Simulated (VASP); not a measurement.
# SrFeO3 (Pm-3m) in VASP: further runs

The runs below take SrFeO3 through single point, with r2SCAN, r2SCAN+D3(BJ).

All numbers are computed with VASP 6.6.1; they aren't measurements. Logs are shortened: lines on timing, memory, paths and dates and some standing lists are left out, and cuts for length are marked.

## (1) The cell of the first run

It takes space group Pm-3m (No. 221, cubic). Conventional cell: a = 3.759 Å, b = 3.759 Å, c = 3.759 Å, α = 90.00°, β = 90.00°, γ = 90.00°. Fe (site symmetry m-3m) has 6 O at 1.88 Å within 2.5 Å. Within 2.5 Å of O (site symmetry 4/mmm) lie 2 Fe at 1.88 Å. Sr (site symmetry m-3m) has 12 O at 2.66 Å and 8 Fe at 3.26 Å within 3.5 Å.

## (2) Single point, r2SCAN

POSCAR reads:

```
SrFeO3
1.0
    3.7591928020      0.0000000000      0.0000000000
    0.0000000000      3.7591928020      0.0000000000
    0.0000000000      0.0000000000      3.7591928020
Fe O Sr
1 3 1
Direct
    0.5000000000      0.5000000000      0.5000000000
    0.5000000000      0.5000000000      0.0000000000
    0.0000000000      0.5000000000      0.5000000000
    0.5000000000      0.0000000000      0.5000000000
    0.0000000000      0.0000000000      0.0000000000
```

INCAR.step1 reads:

```
SYSTEM = SrFeO3
ALGO = Normal
EDIFF = 1E-5
ENCUT = 660
GGA = PE
GGA_COMPAT = .False.
ISMEAR = -1
LASPH = .True.
LCHARG = .False.
LREAL = .False.
LWAVE = .True.
NBANDS = 26
NELM = 120
PREC = Accurate
SIGMA = 0.1
```

INCAR.step2 reads:

```
SYSTEM = SrFeO3
ALGO = Normal
EDIFF = 1E-6
ENCUT = 660
GGA_COMPAT = .False.
ISIF = 2
ISMEAR = -1
ISTART = 1
LASPH = .True.
LCHARG = .False.
LMIXTAU = .True.
LREAL = .False.
LWAVE = .False.
METAGGA = R2SCAN
NBANDS = 26
NELM = 120
PREC = Accurate
SIGMA = 0.1
```

KPOINTS reads:

```
k-points
0
Gamma
  5 5 5
  0 0 0
```

Potentials or basis: VASP PAW PBE potentials, release 64 (Fe, O, Sr_sv).

Started as:

```sh
$ cat potpaw_PBE.64/Fe/POTCAR potpaw_PBE.64/O/POTCAR potpaw_PBE.64/Sr_sv/POTCAR > POTCAR
$ cp INCAR.step1 INCAR
$ mpirun -np 1 vasp_std > vasp.out
$ cp INCAR.step2 INCAR
$ mpirun -np 1 vasp_std > vasp.out
```

OUTCAR:

```text
SYSTEM = SrFeO3
   EDIFF = 1E-6
   ENCUT = 660
   ISIF = 2
   ISMEAR = -1
   ISTART = 1
   LASPH = .True.
   LREAL = .False.
   METAGGA = R2SCAN
   NELM = 120
   PREC = Accurate

 ion  position               nearest neighbor table
   1  0.500  0.500  0.500-   2 1.88   3 1.88   4 1.88   2 1.88   4 1.88   3 1.88   5 3.26   5 3.26
                             5 3.26   5 3.26   5 3.26   5 3.26   5 3.26   5 3.26
   2  0.500  0.500  0.000-   1 1.88   1 1.88   5 2.66   5 2.66   5 2.66   5 2.66
   3  0.000  0.500  0.500-   1 1.88   1 1.88   5 2.66   5 2.66   5 2.66   5 2.66
   4  0.500  0.000  0.500-   1 1.88   1 1.88   5 2.66   5 2.66   5 2.66   5 2.66
   5  0.000  0.000  0.000-   2 2.66   3 2.66   4 2.66   3 2.66   4 2.66   2 2.66   3 2.66   3 2.66
                             2 2.66   4 2.66   4 2.66   2 2.66   1 3.26   1 3.26   1 3.26   1 3.26

  LATTYP: Found a simple cubic cell.
 ALAT       =     3.7591928020

  Lattice vectors:

 A1 = (   3.7591928020,   0.0000000000,   0.0000000000)
 A2 = (   0.0000000000,   3.7591928020,   0.0000000000)
 A3 = (   0.0000000000,   0.0000000000,   3.7591928020)

Analysis of symmetry for initial positions (statically):
=====================================================================
 Subroutine PRICEL returns:
 Original cell was already a primitive cell.

 Routine SETGRP: Setting up the symmetry group for a
 simple cubic supercell.

 Subroutine GETGRP returns: Found 48 space group operations
 (whereof 48 operations were pure point group operations)
 out of a pool of 48 trial point group operations.

The static configuration has the point symmetry O_h .

Analysis of symmetry for dynamics (positions and initial velocities):
=====================================================================
 Subroutine PRICEL returns:
 Original cell was already a primitive cell.

 Routine SETGRP: Setting up the symmetry group for a
 simple cubic supercell.

 Subroutine GETGRP returns: Found 48 space group operations
 (whereof 48 operations were pure point group operations)
 out of a pool of 48 trial point group operations.

The dynamic configuration has the point symmetry O_h .

 Subroutine INISYM returns: Found 48 space group operations
 (whereof 48 operations are pure point group operations),
 and found     1 'primitive' translations

----------------------------------------------------------------------------------------
[... 83 lines left out ...]
   NELM   =    120;   NELMIN=  2; NELMDL=  0     # of ELM steps
   EDIFF  = 0.1E-05   stopping-criterion for ELM
   LREAL  =      F    real-space projection
   EDIFFG = 0.1E-04   stopping-criterion for IOM
   NSW    =      0    number of steps for IOM
   IBRION =     -1    ionic relax: 0-MD 1-quasi-New 2-CG
   NFREE  =      0    steps in history (QN), initial steepest desc. (CG)
   ISIF   =      2    stress and relaxation
   ISYM   =      2    0-nonsym 1-usesym 2-fastsym
   POTIM  = 0.5000    time-step for ionic-motion
   TEBEG  =    0.0;   TEEND  =   0.0 temperature during run
   PSTRESS=    0.0 pullay stress
   NELECT =      36.0000    total number of electrons
   NUPDOWN=      -1.0000    fix difference up-down
   EMIN   =  10.00;   EMAX   =-10.00  energy-range for DOS
   EFERMI =   0.00;   METHOD = LEGACY
   ISMEAR =    -1;   SIGMA  =   0.10  broadening in eV -4-tet -1-fermi 0-gaus
   EFERMI_NEDOS =   21; number of points for ismear=-14 and -15
   IALGO  =     38    algorithm
   IMIX   =      4    mixing-type and parameters
     AMIX     =   0.40;   BMIX     =  1.00
     AMIX_MAG =   1.60;   BMIX_MAG =  1.00
  volume/ion in A,a.u.               =      10.62        71.70
  Fermi-wavevector in a.u.,A,eV,Ry     =   1.437963  2.717356 28.133280  2.067738
  Thomas-Fermi vector in A             =   2.556983
   LORBIT       =      0    0 simple, 1 ext, 2 COOP (PROOUT), +10 PAW based schemes
   METAGGA = R2SCAN    functional components
   LHFCALC =     F    Hartree Fock is set to
   AEXX    =    0.0000 exact exchange contribution
   IVDW    =     0    specifies the selected vdW correction
   LEPSILON=     F    determine dielectric tensor
   LRPA    =     F    only Hartree local field effects (RPA)
 non-spin polarized calculation
  energy-cutoff  :      660.00
  volume of cell :       53.12
 maximum number of plane-waves:      2103
 NGX is ok and might be reduce to    32
   NGX = 15   NGY = 15   NGZ = 15

 number of electron      36.0000025 magnetization

 Free energy of the ion-electron system (eV)
  ---------------------------------------------------
  ext. energy  EPLUGINS =         0.00000000
  ---------------------------------------------------
  free energy    TOTEN  =       -57.15015069 eV

  energy without entropy =      -56.89449178  energy(sigma->0) =      -57.02232123

 E-fermi :   3.7768     XC(G=0): -12.4791

 val. band max:        3.7543945166   @ k =   0.4000   0.4000   0.2000
 cond. band min:       3.8056172645   @ k =   0.4000   0.2000   0.0000
 fundamental gap:      0.0512227479
 Fermi energy:         3.7768378308

 k-point     1 :       0.0000    0.0000    0.0000
  band No.  band energies     occupation
      1     -30.1297      2.00000
      2     -16.1105      2.00000
      3     -14.5190      2.00000
      4     -14.5190      2.00000
      5     -11.5402      2.00000
      6     -11.5402      2.00000
[... 279 lines left out ...]
     25      14.1183      0.00000
     26      14.1183      0.00000

------------------------ aborting loop because EDIFF is reached ----------------------------------------

  FORCE on cell =-STRESS in cart. coord.  units (eV):
  Direction    XX          YY          ZZ          XY          YZ          ZX
  --------------------------------------------------------------------------------------
  -------------------------------------------------------------------------------------
  Total        0.5243643      0.5243643      0.5243643      0.0000000     -0.0000000      0.0000000
  in kB       15.8146617     15.8146617     15.8146617      0.0000000     -0.0000000      0.0000000
  external PRESSURE =      15.8146617 kB  Pullay stress =       0.0000000 kB

 VOLUME and BASIS-vectors are now :
 -----------------------------------------------------------------------------
  energy-cutoff  :      660.00
  volume of cell :       53.12
      direct lattice vectors                 reciprocal lattice vectors
     3.759192802  0.000000000  0.000000000     0.266014555  0.000000000  0.000000000
     0.000000000  3.759192802  0.000000000     0.000000000  0.266014555  0.000000000
     0.000000000  0.000000000  3.759192802     0.000000000  0.000000000  0.266014555

 POSITION                                       TOTAL-FORCE (eV/Angst)
 -----------------------------------------------------------------------------------
      1.87960      1.87960      1.87960         0.000000      0.000000      0.000000
      1.87960      1.87960      0.00000         0.000000      0.000000      0.000000
      0.00000      1.87960      1.87960         0.000000      0.000000      0.000000
      1.87960      0.00000      1.87960         0.000000      0.000000      0.000000
      0.00000      0.00000      0.00000         0.000000      0.000000      0.000000
 -----------------------------------------------------------------------------------
    total drift:                                0.000000     -0.000000     -0.000000

  FREE ENERGIE OF THE ION-ELECTRON SYSTEM (eV)
  ---------------------------------------------------
  free  energy   TOTEN  =       -57.1501506886 eV

  energy  without entropy=      -56.8944917785  energy(sigma->0) =      -57.02232123
```

Wall time 68 s (1 thread of Intel Xeon 8481C, shared host); peak memory 0.2 GiB.

Results:

```
Free energy            : -57.1502 eV
Pressure               : 1.6 GPa
Band gap on the k mesh : zero (bands 18 and 19 overlap by 1.28 eV)
```

Caveat: the PAW data sets were made with another functional, which shifts forces and pressure a little; the run has no spin polarisation; semilocal functionals often make such compounds metallic where correlation or magnetic order opens a gap, which also shifts bond lengths.

## (3) Single point, r2SCAN+D3(BJ)

This run uses another cell than the first one, of 11.93 Å³/atom.

POSCAR, as its differences from that of step 2:

```diff
@@ -2,5 +2,5 @@
 1.0
-    3.7591928020      0.0000000000      0.0000000000
-    0.0000000000      3.7591928020      0.0000000000
-    0.0000000000      0.0000000000      3.7591928020
+    3.9076040000      0.0000000000      0.0000000000
+    0.0000000000      3.9076040000      0.0000000000
+    0.0000000000      0.0000000000      3.9076040000
 Fe O Sr
```

INCAR.step1 reads:

```
PREC = Accurate ; ENCUT = 660
ISMEAR = -1 ; SIGMA = 0.1
LREAL = F ; LASPH = T
NELM = 120 ; NBANDS = 26
GGA = PE ; ALGO = Normal
EDIFF = 1E-5 ; LWAVE = T
LCHARG = F ; GGA_COMPAT = F
```

INCAR.step2 reads:

```
PREC = Accurate ; ENCUT = 660
EDIFF = 1E-6 ; ISMEAR = -1
SIGMA = 0.1 ; LREAL = F
LASPH = T ; NELM = 120
ALGO = Normal ; ISIF = 2
LWAVE = F ; LCHARG = F
METAGGA = R2SCAN ; LMIXTAU = T
IVDW = 12 ; VDW_S6 = 1.0
VDW_S8 = 0.78981345 ; VDW_A1 = 0.49484001
VDW_A2 = 5.73083694 ; NBANDS = 26
ISTART = 1 ; GGA_COMPAT = F
```

KPOINTS reads:

```
Automatic mesh
0
Gamma
  5 5 5
```

Potentials or basis: VASP PAW PBE potentials, release 64 (Fe, O, Sr_sv).

Started as:

```sh
$ cat potpaw_PBE.64/Fe/POTCAR potpaw_PBE.64/O/POTCAR potpaw_PBE.64/Sr_sv/POTCAR > POTCAR
$ cp INCAR.step1 INCAR
$ mpirun -np 1 vasp_std > vasp.out
$ cp INCAR.step2 INCAR
$ mpirun -np 1 vasp_std > vasp.out
```

It used 78 s of CPU time on 1 thread of Intel(R) Xeon(R) Processor (Emerald Rapids), on a shared host.

Results (log left out):

```
Free energy                : -57.3005 eV
Pressure                   : -17.6 GPa
Band gap on the k mesh     : zero (bands 18 and 19 overlap by 1.03 eV)
Dispersion energy per atom : -0.095 eV
```

Levels at points of the mesh, in eV from the Fermi level:
| k point | band 16 | band 17 | band 18 | band 19 | band 20 | band 21 |
| --- | --- | --- | --- | --- | --- | --- |
| (0.00, 0.00, 0.00) | -1.54 | -0.85 | -0.85 | -0.85 | 0.03 | 0.03 |

Caveat: three body term missing; the cell stands under tension; the PAW data sets were made with another functional, which shifts forces and pressure a little; the run has no spin polarisation; semilocal functionals often make such compounds metallic where correlation or magnetic order opens a gap, which also shifts bond lengths. Spin polarisation is off, so any magnetic state and its effect on volume and gap are missing.

The gap in the log of VASP goes by the Fermi energy; the results here count the filled bands.